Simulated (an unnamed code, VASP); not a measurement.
# B32H50N32O25: VASP beside the unnamed code, part 2 of 2

One calculation is typed for both programs; each brings its own data sets and cutoff. How far apart do they land? The cell is taken from a series of runs on this material, whose earlier steps may have relaxed, scaled, displaced or heated it; both programs get it as it stands.

VASP 6.6.1 and the unnamed code.

So far. Step 2 (VASP: single point, PBE with D3(BJ)): The run ends at a pressure of -0.54 GPa, with forces up to 1.6 eV/Å.

### 4. Comparison

Known differences besides the potentials themselves: the cutoff is 420 eV in the unnamed code and 520 eV in VASP (PREC = Accurate, projectors in real space); VASP leaves aspherical gradient terms in its spheres out (LASPH is not set), the unnamed code keeps them. Total energies have different zeros and are not compared.

Compared:

| quantity | unnamed code | VASP | difference |
| --- | --- | --- | --- |
| pressure (GPa) | -0.57 | -0.54 | -0.04 |
| gap on the k mesh (eV) | 3.624 | 3.610 | +0.015 |

Forces on 10 of the 139 atoms, those with the largest forces and the largest differences (eV/Å; atoms numbered as in POSCAR):

| atom | unnamed code x, y, z | VASP x, y, z |
| --- | --- | --- |
| O87 | 0.197, 1.147, -1.050 | 0.263, 1.121, -1.041 |
| H92 | -0.175, 0.935, 1.087 | -0.168, 0.862, 1.034 |
| H98 | -1.001, -1.029, 0.132 | -0.960, -0.944, 0.128 |
| H100 | -0.034, 0.741, -0.232 | -0.016, 0.701, -0.121 |
| H101 | 0.439, -1.338, 0.545 | 0.419, -1.261, 0.498 |
| H103 | 0.725, 1.040, -0.806 | 0.696, 0.968, -0.755 |
| H104 | -0.069, -0.812, 0.269 | -0.183, -0.778, 0.264 |
| H123 | 1.259, -0.105, 0.789 | 1.185, -0.078, 0.735 |
| H127 | -0.698, 0.764, 1.059 | -0.653, 0.709, 0.994 |
| H139 | -0.301, -0.169, 0.148 | -0.216, -0.254, 0.146 |

The forces differ by 39 meV/Å r.m.s., which is 10.1 % of the r.m.s. force of 0.39 eV/Å (both taken over all components). A gap on the mesh is an upper bound, since the band edges may lie between its points.

### 5. What came out

| Property | Result |
| --- | --- |
| r.m.s. force difference (single point, PBE with D3(BJ)) | 10 % of the r.m.s. force |

What this shows: The r.m.s. force difference is 10 % of the r.m.s. force (single point, PBE with D3(BJ)), beyond the 3 % picked in this series as the mark of a large difference. What causes the difference of the single point, PBE with D3(BJ) pair stays open here. Such differences can come from data sets, numerical settings and the points named under the comparisons, not from the functional's error against experiment.

Wall times of the underlying runs (PBE+D3(BJ), B32H50N32O25, 139 atoms, k-mesh 1×1×1), on shared hosts:

| program | run | cutoff | hardware | wall time |
| --- | --- | --- | --- | --- |
| VASP | SCF | 520 eV | 1 × NVIDIA H100 80GB HBM3 (shared with other runs) with 1 MPI rank × 5 threads of AMD EPYC 7R13 (Zen 3) | not given |
| unnamed code | SCF and DOS | 420 eV | 8 threads of Intel Xeon Platinum 8488C (Sapphire Rapids) | 8.4 s |

[Hosts, paths, dates, database ids (printed as entryN), source tags and the programs' standing remarks are cut or masked in the printed files.]
